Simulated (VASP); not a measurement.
# Sr2SeO (alpha-NaFeO2 type (invented)) (C2/m) in VASP: single point with PBEsol

Aim: the single point of Sr2SeO (alpha-NaFeO2 type (invented)) with PBEsol.

Everything below comes from runs of VASP 6.6.1. Logs are shortened: lines on timing, memory, paths and dates and some standing lists are left out, and cuts for length are marked.

## Step 1: The cell of the first run

The structure is monoclinic, space group C2/m (No. 12). Conventional cell: a = 6.867 Å, b = 3.945 Å, c = 7.027 Å, α = 90.00°, β = 109.01°, γ = 90.00°. Within 3.5 Å of O (site symmetry 2/m) lie 6 Sr at 2.67 to 2.68 Å. Se (site symmetry 2/m) has 6 Sr at 2.99 Å within 3.9 Å. Sr (site symmetry m) has 3 O at 2.67 to 2.68 Å and 3 Se at 2.99 Å within 3.5 Å.

## Step 2: Single point, PBEsol (strain xx of -0.005, then relaxed in part)

File INCAR:

```
SYSTEM = Sr2SeO
PREC     = Accurate       ! precision mode
ENCUT    = 520            ! plane-wave cutoff, eV
EDIFF    = 1E-7           ! SCF threshold, eV
ISMEAR   = 0              ! smearing method
SIGMA    = 0.01           ! smearing width, eV
LREAL    = .False.        ! projectors in reciprocal space
LASPH    = .True.         ! aspherical terms in the spheres
NELM     = 60             ! most SCF steps
ALGO     = Normal         ! electronic algorithm
ISIF     = 2              ! what is computed and relaxed
LWAVE    = .False.        ! write WAVECAR
LCHARG   = .False.        ! write CHGCAR
GGA      = PS             ! functional
NBANDS   = 24             ! bands
```

File KPOINTS:

```
regular mesh
0
Gamma
  6 6 6
  0 0 0
```

File POSCAR:

```
Sr2SeO
1.0
    1.9725190277      1.1445571774      6.6433916450
   -1.9725190277      1.1445571774      6.6433916450
    0.0000000000     -2.2891143552      6.6433916449
O Se Sr
1 1 2
Direct
    0.0000000000      0.0000000000      0.0000000000
    0.5000000000      0.5000000000      0.5000000000
    0.2643573955      0.2643573955      0.2617057614
    0.7356426045      0.7356426045      0.7382942386
```

Potentials or basis: VASP PAW PBE potentials, release 64 (O, Se, Sr_sv).

The run is started by

```sh
cat potpaw_PBE.64/O/POTCAR potpaw_PBE.64/Se/POTCAR potpaw_PBE.64/Sr_sv/POTCAR > POTCAR
mpirun -np 1 vasp_std > vasp.out
```

OUTCAR:

```text
SYSTEM = Sr2SeO
   PREC = Accurate
   ENCUT = 520
   EDIFF = 1E-7
   ISMEAR = 0
   LREAL = .False.
   LASPH = .True.
   NELM = 60
   ISIF = 2
   GGA = PS

 ion  position               nearest neighbor table
   1  0.000  0.000  0.000-   4 2.67   4 2.67   3 2.67   3 2.67   4 2.68   3 2.68
   2  0.500  0.500  0.500-   3 2.99   4 2.99   3 2.99   3 2.99   4 2.99   4 2.99
   3  0.264  0.264  0.262-   1 2.67   1 2.67   1 2.68   2 2.99   2 2.99   2 2.99   4 3.60   4 3.60
                             4 3.60   4 4.48   4 4.48   4 4.49
   4  0.736  0.736  0.738-   1 2.67   1 2.67   1 2.68   2 2.99   2 2.99   2 2.99   3 3.60   3 3.60
                             3 3.60   3 4.48   3 4.48   3 4.49

  LATTYP: Found a base centered monoclinic cell.
 ALAT       =     6.8673430652
 B/A-ratio  =     0.5744635178
 C/A-ratio  =     1.0232069433
 COS(beta)  =    -0.3257731347

  Lattice vectors:

 A1 = (   1.9725190277,   3.4336715326,   0.0000000001)
 A2 = (  -1.9725190277,   3.4336715326,   0.0000000001)
 A3 = (   0.0000000000,  -2.2891143552,   6.6433916449)

Analysis of symmetry for initial positions (statically):
=====================================================================
 Subroutine PRICEL returns:
 Original cell was already a primitive cell.

 Routine SETGRP: Setting up the symmetry group for a
 base centered monoclinic supercell.

 Subroutine GETGRP returns: Found  4 space group operations
 (whereof  4 operations were pure point group operations)
 out of a pool of  4 trial point group operations.

The static configuration has the point symmetry C_2h.

Analysis of symmetry for dynamics (positions and initial velocities):
=====================================================================
 Subroutine PRICEL returns:
 Original cell was already a primitive cell.

 Routine SETGRP: Setting up the symmetry group for a
 base centered monoclinic supercell.

 Subroutine GETGRP returns: Found  4 space group operations
 (whereof  4 operations were pure point group operations)
 out of a pool of  4 trial point group operations.

The dynamic configuration has the point symmetry C_2h.

 Subroutine INISYM returns: Found  4 space group operations
 (whereof  4 operations are pure point group operations),
 and found     1 'primitive' translations

----------------------------------------------------------------------------------------

                                     Primitive cell

  volume of cell :      89.9911

  direct lattice vectors                    reciprocal lattice vectors
     1.972519028  1.144557177  6.643391645     0.253482979  0.145616724  0.050175174
    -1.972519028  1.144557177  6.643391645    -0.253482979  0.145616724  0.050175174
     0.000000000 -2.289114355  6.643391645     0.000000000 -0.291233448  0.050175174

  length of vectors
     7.023923049  7.023923049  7.026713106     0.296606472  0.296606472  0.295524059

  position of ions in fractional coordinates (direct lattice)
     0.000000000  0.000000000  0.000000000
     0.500000000  0.500000000  0.500000000
     0.264357395  0.264357395  0.261705761
     0.735642605  0.735642605  0.738294239

  ion indices of the primitive-cell ions
   primitive index   ion index
                 1           1
                 2           2
                 3           3
                 4           4

----------------------------------------------------------------------------------------

 KPOINTS: regular mesh

Automatic generation of k-mesh.
 Grid dimensions read from file:
 generate k-points for:    6    6    6

 Generating k-lattice:

  Cartesian coordinates                     Fractional coordinates (reciprocal lattice)
     0.042247163  0.024269454  0.008362529     0.166666667 -0.000000000  0.000000000
    -0.042247163  0.024269454  0.008362529    -0.000000000  0.166666667  0.000000000
     0.000000000 -0.048538908  0.008362529     0.000000000  0.000000000  0.166666667

  Length of vectors
     0.049434412  0.049434412  0.049254010

  Shift w.r.t. Gamma in fractional coordinates (k-lattice)
     0.000000000  0.000000000  0.000000000

 Subroutine IBZKPT returns following result:
 ===========================================

 Found     68 irreducible k-points:

 Following reciprocal coordinates:
            Coordinates               Weight
  0.000000  0.000000  0.000000      1.000000
  0.166667 -0.000000  0.000000      4.000000
  0.333333 -0.000000  0.000000      4.000000
  0.500000 -0.000000  0.000000      2.000000
  0.166667  0.166667 -0.000000      2.000000
  0.333333  0.166667 -0.000000      4.000000
[... 16 lines left out ...]
 -0.333333  0.166667  0.166667      4.000000
 -0.166667  0.166667  0.166667      4.000000
 [... further k-points ...]
   k-points           NKPTS =     68   k-points in BZ     NKDIM =     68   number of bands    NBANDS=     24
   number of dos      NEDOS =    301   number of ions     NIONS =      4
   total plane-waves  NPLWV = 157464
   dimension x,y,z NGX =    54 NGY =   54 NGZ =   54
   dimension x,y,z NGXF=   108 NGYF=  108 NGZF=  108
   ions per type =               1   1   2
   NGX,Y,Z   is equivalent  to a cutoff of  12.78, 12.78, 12.78 a.u.
   NGXF,Y,Z  is equivalent  to a cutoff of  25.56, 25.56, 25.55 a.u.
 SYSTEM =  Sr2SeO
   PREC   = accura    normal or accurate (medium, high low for compatibility)
   ISTART =      0    job   : 0-new  1-cont  2-samecut
   ICHARG =      2    charge: 1-file 2-atom 10-const
   ISPIN  =      1    spin polarized calculation?
   LNONCOLLINEAR =      F non collinear calculations
   LSORBIT =      F    spin-orbit coupling
   LASPH  =      T    aspherical Exc in radial PAW
   ENCUT  =  520.0 eV  38.22 Ry    6.18 a.u.  13.06 13.06 13.07*2*pi/ulx,y,z
   NELM   =     60;   NELMIN=  2; NELMDL= -5     # of ELM steps
   EDIFF  = 0.1E-06   stopping-criterion for ELM
   LREAL  =      F    real-space projection
   EDIFFG = 0.1E-05   stopping-criterion for IOM
   NSW    =      0    number of steps for IOM
   IBRION =     -1    ionic relax: 0-MD 1-quasi-New 2-CG
   NFREE  =      0    steps in history (QN), initial steepest desc. (CG)
   ISIF   =      2    stress and relaxation
   ISYM   =      2    0-nonsym 1-usesym 2-fastsym
   POTIM  = 0.5000    time-step for ionic-motion
   TEBEG  =    0.0;   TEEND  =   0.0 temperature during run
   PSTRESS=    0.0 pullay stress
   NELECT =      32.0000    total number of electrons
   NUPDOWN=      -1.0000    fix difference up-down
   EMIN   =  10.00;   EMAX   =-10.00  energy-range for DOS
   EFERMI =   0.00;   METHOD = LEGACY
   ISMEAR =     0;   SIGMA  =   0.01  broadening in eV -4-tet -1-fermi 0-gaus
   EFERMI_NEDOS =   21; number of points for ismear=-14 and -15
   IALGO  =     38    algorithm
   IMIX   =      4    mixing-type and parameters
     AMIX     =   0.40;   BMIX     =  1.00
     AMIX_MAG =   1.60;   BMIX_MAG =  1.00
  volume/ion in A,a.u.               =      22.50       151.82
  Fermi-wavevector in a.u.,A,eV,Ry     =   1.159823  2.191747 18.302399  1.345188
  Thomas-Fermi vector in A             =   2.296411
   LORBIT       =      0    0 simple, 1 ext, 2 COOP (PROOUT), +10 PAW based schemes
   GGA     = PS    functional components
   LHFCALC =     F    Hartree Fock is set to
   AEXX    =    0.0000 exact exchange contribution
   IVDW    =     0    specifies the selected vdW correction
   LEPSILON=     F    determine dielectric tensor
   LRPA    =     F    only Hartree local field effects (RPA)
 non-spin polarized calculation
 Gauss-broadening in eV      SIGMA  =   0.01
  energy-cutoff  :      520.00
  volume of cell :       89.99
 maximum number of plane-waves:      2457
 NGX is ok and might be reduce to    54
   NGX = 27   NGY = 27   NGZ = 27

 number of electron      31.9999998 magnetization

 Free energy of the ion-electron system (eV)
  ---------------------------------------------------
  ext. energy  EPLUGINS =         0.00000000
  ---------------------------------------------------
  free energy    TOTEN  =       -21.84940694 eV

  energy without entropy =      -21.84940694  energy(sigma->0) =      -21.84940694

 E-fermi :   2.5916     XC(G=0):  -9.7015

 val. band max:        2.5289889187   @ k =   0.0000   0.0000   0.0000
 cond. band min:       4.2308224194   @ k =   0.5000   0.0000   0.5000
 fundamental gap:      1.7018335007
 Fermi energy:         2.5915546809

 k-point     1 :       0.0000    0.0000    0.0000
  band No.  band energies     occupation
      1     -31.3838      2.00000
      2     -31.3062      2.00000
      3     -14.6196      2.00000
      4     -13.3183      2.00000
      5     -13.3123      2.00000
      6     -13.2597      2.00000
[... 16 lines left out ...]
     23       8.0914      0.00000
     24       8.6537      0.00000

 k-point     2 :       0.1667   -0.0000    0.0000
  band No.  band energies     occupation
      1     -31.3706      2.00000
      2     -31.3028      2.00000
      3     -14.5799      2.00000
      4     -13.5251      2.00000
      5     -13.4379      2.00000
      6     -13.3528      2.00000
[... 16 lines left out ...]
     23       8.3026      0.00000
     24       8.9664      0.00000

 k-point     3 :       0.3333   -0.0000    0.0000
  band No.  band energies     occupation
      1     -31.3414      2.00000
      2     -31.2989      2.00000
      3     -14.5997      2.00000
      4     -13.6746      2.00000
      5     -13.6013      2.00000
      6     -13.4181      2.00000
[... 16 lines left out ...]
     23       9.0493      0.00000
     24       9.7387      0.00000
[... 514 lines left out ...]
 k-point    23 :      -0.3333    0.1667    0.1667
  band No.  band energies     occupation
      1     -31.3227      2.00000
      2     -31.3009      2.00000
      3     -14.6681      2.00000
      4     -13.7644      2.00000
      5     -13.5007      2.00000
      6     -13.4548      2.00000
[... 16 lines left out ...]
     23      10.0461      0.00000
     24      10.3652      0.00000

 k-point    24 :      -0.1667    0.1667    0.1667
  band No.  band energies     occupation
      1     -31.3421      2.00000
      2     -31.2982      2.00000
      3     -14.6039      2.00000
      4     -13.7310      2.00000
      5     -13.5473      2.00000
      6     -13.4260      2.00000
[... 16 lines left out ...]
     23       9.1510      0.00000
     24       9.4409      0.00000

 [... further k-points ...]
[... 5 lines left out ...]
  --------------------------------------------------------------------------------------
  -------------------------------------------------------------------------------------
  Total        0.4829622      0.3399952      0.3068368      0.0000000      0.0027044      0.0000000
  in kB        8.5985250      6.0531797      5.4628363      0.0000000      0.0481485      0.0000000
  external PRESSURE =       6.7048470 kB  Pullay stress =       0.0000000 kB

 VOLUME and BASIS-vectors are now :
 -----------------------------------------------------------------------------
  energy-cutoff  :      520.00
  volume of cell :       89.99
      direct lattice vectors                 reciprocal lattice vectors
     1.972519028  1.144557177  6.643391645     0.253482979  0.145616724  0.050175174
    -1.972519028  1.144557177  6.643391645    -0.253482979  0.145616724  0.050175174
     0.000000000 -2.289114355  6.643391645     0.000000000 -0.291233448  0.050175174

 POSITION                                       TOTAL-FORCE (eV/Angst)
 -----------------------------------------------------------------------------------
      0.00000      0.00000      0.00000         0.000000     -0.000000     -0.000000
      0.00000     -0.00000      9.96509        -0.000000      0.000000      0.000000
      0.00000      0.00607      5.25107        -0.000000     -0.000696      0.002252
      0.00000     -0.00607     14.67910        -0.000000      0.000696     -0.002252
 -----------------------------------------------------------------------------------
    total drift:                               -0.000000     -0.000000      0.000000

  FREE ENERGIE OF THE ION-ELECTRON SYSTEM (eV)
  ---------------------------------------------------
  free  energy   TOTEN  =       -21.8494069432 eV

  energy  without entropy=      -21.8494069432  energy(sigma->0) =      -21.84940694
```

Run time: 6.6 min. Hardware: 1 thread of Intel Xeon Platinum 8375C at 2.90GHz (Ice Lake), shared host; peak memory 0.47 GiB.

What came out:

- Free energy: -21.8494 eV
- Pressure: 0.7 GPa
- Band gap on the k mesh: 1.70 eV, indirect (least direct gap 2.24 eV)

Forces on the atoms (eV/Å):
```
O    0.000  0.000  0.000
Se   0.000  0.000  0.000
Sr   0.000 -0.001  0.002
Sr   0.000  0.001 -0.002
```

Caveat: the cell differs from its parent crystal (strain xx of -0.005, then relaxed in part); the PAW data sets were made with another functional, which shifts forces and pressure a little.
